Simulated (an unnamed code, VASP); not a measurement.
# Cross-check of AlN between VASP and the unnamed code, part 2 of 2

One calculation is typed for both programs; each brings its own data sets. How far apart do they land? Of the first pair: The structure shown is the start of the unnamed-code relaxation below; VASP solves that cell, so the two are compared at the walk's first step.

VASP 6.6.1 and the unnamed code.

So far: Set-up; the unnamed code: relaxation, LDA; VASP: single point, LDA, start cell, pair 1.

### 3. VASP: single point, LDA, start cell, pair 1 (continued)

Level of this step: LDA; plane waves and PAW (Al, N) (VASP).

Numbers of over 12 decimals in the logs are rounded to 6 here.

Parts of OUTCAR (step 3):

```text
ion  position               nearest neighbor table
   1  0.333  0.667  0.000-   3 1.88   4 1.95   4 1.95   4 1.95   2 3.08   2 3.08   2 3.08   2 3.08
                             2 3.08   2 3.08
   2  0.667  0.333  0.500-   4 1.88   3 1.95   3 1.95   3 1.95   1 3.08   1 3.08   1 3.08   1 3.08
                             1 3.08   1 3.08
   3  0.333  0.667  0.382-   1 1.88   2 1.95   2 1.95   2 1.95
   4  0.667  0.333  0.882-   2 1.88   1 1.95   1 1.95   1 1.95

  LATTYP: Found a hexagonal cell.
 ALAT       =     3.2200000000
 C/A-ratio  =     1.5276267081

 Subroutine GETGRP returns: Found 12 space group operations
 (whereof  6 operations were pure point group operations)

The static configuration has the point symmetry C_3v.
 The point group associated with its full space group is C_6v.

 Found     40 irreducible k-points:

   k-points           NKPTS =     40   k-points in BZ     NKDIM =     40   number of bands    NBANDS=     14

   dimension x,y,z NGX =    24 NGY =   24 NGZ =   40
   dimension x,y,z NGXF=    48 NGYF=   48 NGZF=   80

   ENCUT  =  520.0 eV  38.22 Ry    6.18 a.u.   5.99  5.99  9.15*2*pi/ulx,y,z

   NELECT =      16.0000    total number of electrons

 k-points in reciprocal lattice and weights: Automatic mesh
   0.00000000  0.00000000  0.00000000       0.003
   0.12500000 -0.00000000  0.00000000       0.016
   0.25000000 -0.00000000  0.00000000       0.016
   0.37500000  0.00000000  0.00000000       0.016
   0.50000000 -0.00000000  0.00000000       0.008
   0.12500000  0.12500000  0.00000000       0.016
   0.25000000  0.12500000  0.00000000       0.031
   0.37500000  0.12500000  0.00000000       0.031
   0.25000000  0.25000000  0.00000000       0.016
[...]
0.25000000  0.25000000  0.50000000       0.016
   0.37500000  0.25000000  0.50000000       0.016

 average (electrostatic) potential at core
       1 -70.7129       2 -70.7129       3 -60.5006       4 -60.5006

 E-fermi :   7.2997

 k-point     1 :       0.0000    0.0000    0.0000
  band No.  band energies     occupation
    ...
      4       4.3455      2.00000
      5       4.3455      2.00000
      6       5.1241      2.00000
      7       5.1241      2.00000
      8       5.4886      2.00000
      9       9.1107      0.00000
     10      11.0127      0.00000
     11      15.5070      0.00000
     12      15.5070      0.00000
     13      15.6290      0.00000
    ...

 k-point     2 :       0.1250   -0.0000    0.0000
  band No.  band energies     occupation
    ...
      4       3.5254      2.00000
      5       4.1099      2.00000
      6       4.3234      2.00000
      7       5.1012      2.00000
      8       5.3812      2.00000
      9       9.9601      0.00000
     10      11.7245      0.00000
     11      14.5518      0.00000
     12      14.8780      0.00000
     13      16.0169      0.00000
    ...

 k-point     3 :       0.2500   -0.0000    0.0000
  band No.  band energies     occupation
    ...
      4       1.9279      2.00000
      5       2.9967      2.00000
      6       3.6589      2.00000
      7       4.9702      2.00000
      8       4.9787      2.00000
      9      11.1101      0.00000
     10      12.2265      0.00000
     11      13.2066      0.00000
     12      14.4352      0.00000
     13      16.4055      0.00000
    ...

  Total       -5.3157912     -5.3157920     -0.6606042      0.0000000      0.0000000      0.0000000
  in kB     -192.8248389   -192.8248665    -23.9627342      0.0000000      0.0000000      0.0000000
  external PRESSURE =    -136.5374799 kB  Pullay stress =       0.0000000 kB

  energy-cutoff  :      520.00
  volume of cell :       44.17
      direct lattice vectors                 reciprocal lattice vectors
     3.220000000  0.000000000  0.000000000     0.310559006  0.179301313  0.000000000
    -1.610000000  2.788602000  0.000000000     0.000000000  0.358602626  0.000000000
     0.000000000  0.000000000  4.918958000     0.000000000  0.000000000  0.203295088

 POSITION                                       TOTAL-FORCE (eV/Angst)
 -----------------------------------------------------------------------------------
     -0.00000      1.85907      0.00000        -0.000000     -0.000000     -0.448263
      1.61000      0.92953      2.45948        -0.000000      0.000000     -0.448263
     -0.00000      1.85907      1.87904        -0.000000      0.000000      0.448263
      1.61000      0.92953      4.33852         0.000000     -0.000000      0.448263
 -----------------------------------------------------------------------------------
    total drift:                               -0.000000     -0.000000     -0.001638

  FREE ENERGIE OF THE ION-ELECTRON SYSTEM (eV)
  ---------------------------------------------------
  free  energy   TOTEN  =       -32.6207029805 eV

  energy  without entropy=      -32.6207029805  energy(sigma->0) =      -32.62070298

 total charge
# of ion       s       p       d       tot
------------------------------------------
    1        0.367   0.421   0.000   0.787
    2        0.367   0.421   0.000   0.787
    3        1.207   2.566   0.000   3.773
    4        1.207   2.566   0.000   3.773
--------------------------------------------------
tot          3.147   5.974   0.000   9.121

[... 3 further parts left out ...]
```

The gap is read on the k-mesh alone, so it is an upper bound where the band edges lie off the mesh.

### 4. Comparison

Known differences besides the potentials themselves: the two LDA forms differ slightly; fixed occupations in the unnamed code, narrow Gaussian smearing in VASP; the cutoff is 420 eV in the unnamed code and 520 eV in VASP; VASP's log shows a relativistic correction to its local exchange, the unnamed code's none. Total energies have different zeros and are not compared.

Forces (eV/Å; atoms numbered as in POSCAR):

| atom | unnamed code x, y, z | VASP x, y, z |
| --- | --- | --- |
| Al1 | 0.000, 0.000, -0.429 | 0.000, 0.000, -0.448 |
| Al2 | 0.000, 0.000, -0.429 | 0.000, 0.000, -0.448 |
| N3 | 0.000, 0.000, 0.429 | 0.000, 0.000, 0.448 |
| N4 | 0.000, 0.000, 0.429 | 0.000, 0.000, 0.448 |

The forces differ by 11 meV/Å r.m.s., which is 4.3 % of the r.m.s. force of 0.259 eV/Å (both taken over all components).

### 5. The unnamed code: relaxation, LDA

This run makes the geometry at which the two programs are then compared. The cell compared in this pair holds 43.03 Å³, against 44.17 Å³ for the pair before.

The structure compared here is the end of the unnamed-code relaxation.

This is the run of step 2 again, met here at its other cell.

### 6. VASP: single point, LDA, cell relaxed in part, pair 2

The same cell, functional (in two slightly different forms) and mesh now go to VASP, with its own data sets.

Input file INCAR:

```
SYSTEM = AlN
PREC = Accurate
ENCUT = 600
EDIFF = 1E-06
NELM = 120
ISMEAR = 0
SIGMA = 0.01
LREAL = .FALSE.
ALGO = Normal
GGA = CA
NBANDS = 14
LORBIT = 11
LWAVE = .FALSE.
LCHARG = .FALSE.
ISIF = 2
LASPH = .TRUE.
GGA_COMPAT = .FALSE.
EFERMI = MIDGAP
```

Input file POSCAR:

```
AlN
1.0
    3.2200000000      0.0000000000      0.0000000000
   -1.6100000000      2.7886018002      0.0000000000
    0.0000000000      0.0000000000      4.7922472297
Al N
2 2
Direct
    0.3333333333      0.6666666667      0.9929195126
    0.6666666667      0.3333333333      0.4929195126
    0.3333333333      0.6666666667      0.3890804874
    0.6666666667      0.3333333333      0.8890804874
```

Input file KPOINTS:

```
Automatic mesh
0
Gamma
8 8 6
0 0 0
```

The projector-augmented-wave data sets are Al and N (LDA family, release 64).

Launch:

```
> mpirun -np 1 vasp_std
```

What it wrote:

```text
[... set-up lines as in an earlier step ...]
 entering main loop
       N       E                     dE             d eps       ncg     rms          rms(c)
DAV:   1     0.474460882802E+02    0.47446E+02   -0.80098E+03  1120   0.114E+03
DAV:   2    -0.333860222671E+02   -0.80832E+02   -0.73410E+02  1586   0.199E+02
DAV:   3    -0.375357230666E+02   -0.41497E+01   -0.41299E+01  1468   0.473E+01
DAV:   4    -0.375627592586E+02   -0.27036E-01   -0.27032E-01  1300   0.462E+00
[...]
DAV:  10    -0.326569199665E+02   -0.22394E-03   -0.11889E-03  1204   0.242E-01    0.125E-01
DAV:  11    -0.326568451266E+02    0.74840E-04   -0.16484E-04  1498   0.103E-01    0.215E-02
DAV:  12    -0.326568449479E+02    0.17873E-06   -0.39642E-06  1342   0.157E-02
   1 F= -.32656845E+02 E0= -.32656845E+02  d E =0.000000E+00
```

OUTCAR, selected parts (step 6):

```text
  Total       -4.3779204     -4.3779204      0.1241591      0.0000000      0.0000000     -0.0000000
  in kB     -163.0034716   -163.0034716      4.6228248      0.0000000      0.0000000     -0.0000000
  external PRESSURE =    -107.1280395 kB  Pullay stress =       0.0000000 kB

 POSITION                                       TOTAL-FORCE (eV/Angst)
 -----------------------------------------------------------------------------------
     -0.00000      1.85907      4.75832         0.000000     -0.000000     -0.014161
      1.61000      0.92953      2.36219        -0.000000      0.000000     -0.014161
     -0.00000      1.85907      1.86457        -0.000000     -0.000000      0.014161
      1.61000      0.92953      4.26069         0.000000      0.000000      0.014161
 -----------------------------------------------------------------------------------
    total drift:                               -0.000000      0.000000     -0.000594

  FREE ENERGIE OF THE ION-ELECTRON SYSTEM (eV)
  ---------------------------------------------------
  free  energy   TOTEN  =       -32.6568449479 eV

  energy  without entropy=      -32.6568449479  energy(sigma->0) =      -32.65684495

[... 1 part as in an earlier step ...]

[... 2 further parts left out ...]
[key lines of the parts left out:]
E-fermi :   7.7989
```

The run ends at a pressure of -10.71 GPa, with forces up to 0.014 eV/Å.

### 7. Comparison

What differs besides the data sets and the points named for the pairs above, as far as they apply: the cutoff is 420 eV in the unnamed code and 600 eV in VASP; the unnamed code's pressure holds a Pulay correction, VASP's none. Total energies have different zeros and are not compared.

The two programs side by side:

| quantity | unnamed code | VASP | difference |
| --- | --- | --- | --- |
| pressure (GPa) | -11.06 | -10.71 | -0.35 |
| gap on the k mesh (eV) | 3.550 | 3.553 | -0.003 |

The largest component of a force difference here is 14 meV/Å. A gap on the mesh is an upper bound, since the band edges may lie between its points.

### 8. Outcome

```
r.m.s. force difference (single point, LDA, start cell, pair 1)                   : 4.3 % of the r.m.s. force
difference in gap on the k mesh (single point, LDA, cell relaxed in part, pair 2) : -0.0027 eV
r.m.s. force difference (single point, LDA, cell relaxed in part, pair 2)         : 8.1 meV/Å
```

The r.m.s. force difference is 4.3 % of the r.m.s. force (single point, LDA, start cell, pair 1), beyond the 3 % picked in this series as the mark of a large difference. How closely two codes agree says nothing of how well the functional describes the real material.

[Lines on the potential files, build, host, timing and source positions are cut from VASP's logs without a mark.]

[Logs are printed without paths, hosts, clocks, repeated set-up lines and the standing remarks that a program may print on its own settings, such as how far it seeks lower states.]

[Hosts, paths, dates, database ids (printed as entryN), source tags and the programs' standing remarks are cut or masked in the printed files.]

[VASP runs that did not converge can be left out without a line of their own.]
